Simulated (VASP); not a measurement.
# TlCrS3 (Pm-3m) in VASP: single point with LDA

Aim: the single point of TlCrS3 with LDA.

All numbers are computed with VASP 6.6.1; they aren't measurements. Logs are shortened: lines on timing, memory, paths and dates and some standing lists are left out, and cuts for length are marked.

### Step 1. Starting point

Symmetry: Pm-3m, No. 221, cubic system. The conventional cell has a = 4.495 Å, b = 4.495 Å, c = 4.495 Å, α = 90.00°, β = 90.00°, γ = 90.00°. Around Tl (site symmetry m-3m) lie 12 S at 3.18 Å. Around Cr (site symmetry m-3m) lie 6 S at 2.25 Å. Around S (site symmetry 4/mmm) lie 2 Cr at 2.25 Å.

The cell was built by a generator and needn't be a form met in nature.

### Step 2. Single point, LDA

INCAR reads:

```
ALGO = Normal ; EDIFF = 1E-6
ENCUT = 520 ; ISIF = 2
ISMEAR = 0 ; LASPH = T
LCHARG = F ; LREAL = F
LWAVE = F ; NBANDS = 30
NELM = 80 ; PREC = Accurate
SIGMA = 0.08
```

KPOINTS reads:

```
k-points
0
Gamma
  6 6 6
```

POSCAR reads:

```
TlCrS3
1.0
    0.0000000000     -4.4948782300      0.0000000000
    0.0000000000      0.0000000000      4.4948782300
   -4.4948782300      0.0000000000      0.0000000000
Tl Cr S
1 1 3
Direct
    0.0000000000      0.0000000000      0.0000000000
    0.5000000000      0.5000000000      0.5000000000
    0.5000000000      0.5000000000      0.0000000000
    0.5000000000      0.0000000000      0.5000000000
    0.0000000000      0.5000000000      0.5000000000
```

Potentials or basis: VASP PAW LDA potentials, release 64 (Tl_d, Cr_pv, S).

Run with:

```sh
cat potpaw_LDA.64/Tl_d/POTCAR potpaw_LDA.64/Cr_pv/POTCAR potpaw_LDA.64/S/POTCAR > POTCAR
mpirun -np 1 vasp_std > vasp.out
```

OUTCAR:

```text
EDIFF = 1E-6
   ENCUT = 520
   ISIF = 2
   ISMEAR = 0
   LASPH = T
   LREAL = F
   NELM = 80
   PREC = Accurate

 ion  position               nearest neighbor table
   1  0.000  0.000  0.000-   3 3.18   4 3.18   5 3.18   4 3.18   5 3.18   3 3.18   5 3.18   5 3.18
                             3 3.18   4 3.18   4 3.18   3 3.18
   2  0.500  0.500  0.500-   3 2.25   4 2.25   5 2.25   3 2.25   4 2.25   5 2.25
   3  0.500  0.500  0.000-   2 2.25   2 2.25   1 3.18   1 3.18   1 3.18   1 3.18
   4  0.500  0.000  0.500-   2 2.25   2 2.25   1 3.18   1 3.18   1 3.18   1 3.18
   5  0.000  0.500  0.500-   2 2.25   2 2.25   1 3.18   1 3.18   1 3.18   1 3.18

  LATTYP: Found a simple cubic cell.
 ALAT       =     4.4948782300

  Lattice vectors:

 A1 = (   0.0000000000,  -4.4948782300,   0.0000000000)
 A2 = (   0.0000000000,   0.0000000000,   4.4948782300)
 A3 = (  -4.4948782300,   0.0000000000,   0.0000000000)

Analysis of symmetry for initial positions (statically):
=====================================================================
 Subroutine PRICEL returns:
 Original cell was already a primitive cell.

 Routine SETGRP: Setting up the symmetry group for a
 simple cubic supercell.

 Subroutine GETGRP returns: Found 48 space group operations
 (whereof 48 operations were pure point group operations)
 out of a pool of 48 trial point group operations.

The static configuration has the point symmetry O_h .

Analysis of symmetry for dynamics (positions and initial velocities):
=====================================================================
 Subroutine PRICEL returns:
 Original cell was already a primitive cell.

 Routine SETGRP: Setting up the symmetry group for a
 simple cubic supercell.

 Subroutine GETGRP returns: Found 48 space group operations
 (whereof 48 operations were pure point group operations)
 out of a pool of 48 trial point group operations.

The dynamic configuration has the point symmetry O_h .

 Subroutine INISYM returns: Found 48 space group operations
 (whereof 48 operations are pure point group operations),
 and found     1 'primitive' translations

----------------------------------------------------------------------------------------

                                     Primitive cell

  volume of cell :      90.8142

[... 88 lines left out ...]
   NELM   =     80;   NELMIN=  2; NELMDL= -5     # of ELM steps
   EDIFF  = 0.1E-05   stopping-criterion for ELM
   LREAL  =      F    real-space projection
   EDIFFG = 0.1E-04   stopping-criterion for IOM
   NSW    =      0    number of steps for IOM
   IBRION =     -1    ionic relax: 0-MD 1-quasi-New 2-CG
   NFREE  =      0    steps in history (QN), initial steepest desc. (CG)
   ISIF   =      2    stress and relaxation
   ISYM   =      2    0-nonsym 1-usesym 2-fastsym
   POTIM  = 0.5000    time-step for ionic-motion
   TEBEG  =    0.0;   TEEND  =   0.0 temperature during run
   PSTRESS=    0.0 pullay stress
   NELECT =      43.0000    total number of electrons
   NUPDOWN=      -1.0000    fix difference up-down
   EMIN   =  10.00;   EMAX   =-10.00  energy-range for DOS
   EFERMI =   0.00;   METHOD = LEGACY
   ISMEAR =     0;   SIGMA  =   0.08  broadening in eV -4-tet -1-fermi 0-gaus
   EFERMI_NEDOS =   21; number of points for ismear=-14 and -15
   IALGO  =     38    algorithm
   IMIX   =      4    mixing-type and parameters
     AMIX     =   0.40;   BMIX     =  1.00
     AMIX_MAG =   1.60;   BMIX_MAG =  1.00
  volume/ion in A,a.u.               =      18.16       122.57
  Fermi-wavevector in a.u.,A,eV,Ry     =   1.275987  2.411267 22.152242  1.628144
  Thomas-Fermi vector in A             =   2.408669
   LORBIT       =      0    0 simple, 1 ext, 2 COOP (PROOUT), +10 PAW based schemes
   GGA     = CA    functional components
   LHFCALC =     F    Hartree Fock is set to
   AEXX    =    0.0000 exact exchange contribution
   IVDW    =     0    specifies the selected vdW correction
   LEPSILON=     F    determine dielectric tensor
   LRPA    =     F    only Hartree local field effects (RPA)
 non-spin polarized calculation
 Gauss-broadening in eV      SIGMA  =   0.08
  energy-cutoff  :      520.00
  volume of cell :       90.81
 maximum number of plane-waves:      2469
 NGX is ok and might be reduce to    36
   NGX = 17   NGY = 17   NGZ = 17

 number of electron      43.0000006 magnetization

 Free energy of the ion-electron system (eV)
  ---------------------------------------------------
  ext. energy  EPLUGINS =         0.00000000
  ---------------------------------------------------
  free energy    TOTEN  =       -28.26036675 eV

  energy without entropy =      -28.23955383  energy(sigma->0) =      -28.24996029

 E-fermi :   6.5634     XC(G=0): -11.1340

 val. band max:        6.5589849219   @ k =   0.5000   0.0000   0.0000
 cond. band min:       6.5676826830   @ k =   0.5000   0.1667   0.0000
 fundamental gap:      0.0086977612
 Fermi energy:         6.5634405685

 k-point     1 :       0.0000    0.0000    0.0000
  band No.  band energies     occupation
      1     -36.7982      2.00000
      2     -36.7982      2.00000
      3     -36.7982      2.00000
      4      -7.8833      2.00000
      5      -5.4877      2.00000
      6      -5.4877      2.00000
[... 649 lines left out ...]
     29      13.6988      0.00000
     30      13.6988      0.00000

------------------------ aborting loop because EDIFF is reached ----------------------------------------

  FORCE on cell =-STRESS in cart. coord.  units (eV):
  Direction    XX          YY          ZZ          XY          YZ          ZX
  --------------------------------------------------------------------------------------
  -------------------------------------------------------------------------------------
  Total        0.0788189      0.0788189      0.0788189      0.0000000      0.0000000      0.0000000
  in kB        1.3905520      1.3905520      1.3905520      0.0000000      0.0000000      0.0000000
  external PRESSURE =       1.3905520 kB  Pullay stress =       0.0000000 kB

 VOLUME and BASIS-vectors are now :
 -----------------------------------------------------------------------------
  energy-cutoff  :      520.00
  volume of cell :       90.81
      direct lattice vectors                 reciprocal lattice vectors
     0.000000000 -4.494878230  0.000000000     0.000000000 -0.222475437  0.000000000
     0.000000000  0.000000000  4.494878230     0.000000000  0.000000000  0.222475437
    -4.494878230  0.000000000  0.000000000    -0.222475437  0.000000000  0.000000000

 POSITION                                       TOTAL-FORCE (eV/Angst)
 -----------------------------------------------------------------------------------
      0.00000      0.00000      0.00000         0.000000      0.000000      0.000000
     -2.24744     -2.24744      2.24744         0.000000      0.000000      0.000000
      0.00000     -2.24744      2.24744         0.000000      0.000000      0.000000
     -2.24744     -2.24744      0.00000         0.000000      0.000000      0.000000
     -2.24744      0.00000      2.24744         0.000000      0.000000      0.000000
 -----------------------------------------------------------------------------------
    total drift:                               -0.000000     -0.000000      0.000000

  FREE ENERGIE OF THE ION-ELECTRON SYSTEM (eV)
  ---------------------------------------------------
  free  energy   TOTEN  =       -28.2603667537 eV

  energy  without entropy=      -28.2395538253  energy(sigma->0) =      -28.24996029
```

OSZICAR:

```text
N       E                     dE             d eps       ncg     rms          rms(c)
DAV:   1     0.323581688652E+03    0.32358E+03   -0.21835E+04  1232   0.136E+03
DAV:   2    -0.103891781315E+02   -0.33397E+03   -0.31942E+03  1302   0.341E+02
DAV:   3    -0.333334962453E+02   -0.22944E+02   -0.22200E+02  1506   0.857E+01
[... 12 lines left out ...]
DAV:  16    -0.282604893146E+02    0.73155E-04   -0.31277E-05  1350   0.199E-02    0.309E-01
DAV:  17    -0.282603697235E+02    0.11959E-03   -0.29207E-04  1502   0.628E-02    0.563E-02
DAV:  18    -0.282603683022E+02    0.14213E-05   -0.13059E-05  1232   0.183E-02    0.358E-02
DAV:  19    -0.282603668980E+02    0.14042E-05   -0.23672E-06   668   0.619E-03    0.129E-02
DAV:  20    -0.282603667537E+02    0.14434E-06   -0.65354E-07   618   0.340E-03
   1 F= -.28260367E+02 E0= -.28249960E+02  d E =-.208129E-01
```

Run time: 44 s. Hardware: 1 thread of Intel Xeon Platinum 8488C (Sapphire Rapids), shared host; peak memory 0.2 GiB.

What came out:

- Free energy: -28.2604 eV
- Pressure: 0.1 GPa
- Band gap on the k mesh: none (metal or under the smearing width)

Caveat: the run has no spin polarisation.
